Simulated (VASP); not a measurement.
PaS, 2 atoms in the cell. The structure is cubic, space group Pm-3m (No. 221). The conventional cell has a = 3.398 Å, b = 3.398 Å, c = 3.398 Å, α = 90.00°, β = 90.00°, γ = 90.00°. Around Pa (site symmetry m-3m) lie 8 S at 2.94 Å. S (site symmetry m-3m) is surrounded by 8 Pa at 2.94 Å. The cell comes from a database or a generator and needn't be the stable form of this composition.

| Quantity | Value |
| --- | --- |
| Program | VASP 6.6.1 |
| Task | single point |
| Functional | PBE |
| Potentials or basis | VASP PAW PBE potentials, release 64 (Pa, S) |
| Cutoff | 520 eV |
| k mesh | 10 × 10 × 10 |
| Occupations | gaussian, width 0.05 eV |
| Spin | collinear spin, typed start |
| Starting moments | [0.05, 0.0] μB |
| Dipole correction | no |
| Further INCAR settings | ALGO = Fast; EDIFF = 1e-06; NBANDS = 20 |

Potentials or basis: VASP PAW PBE potentials, release 64 (Pa, S).

Command:

```bash
$ cat potpaw_PBE.64/Pa/POTCAR potpaw_PBE.64/S/POTCAR > POTCAR
$ mpirun -np 1 vasp_std > vasp.out
```

Hardware: 1 thread of Intel(R) Xeon(R) Platinum 8259CL CPU @ 2.50GHz (Skylake/Cascade Lake) (shared host).

Question: How long does it take, and how much memory?

Answer: Wall time 2 min on 1 thread of Intel(R) Xeon(R) Platinum 8259CL CPU @ 2.50GHz (Skylake/Cascade Lake), on a shared host, peak memory 0.23 GiB. Counts: scf iterations 20, k points 56.
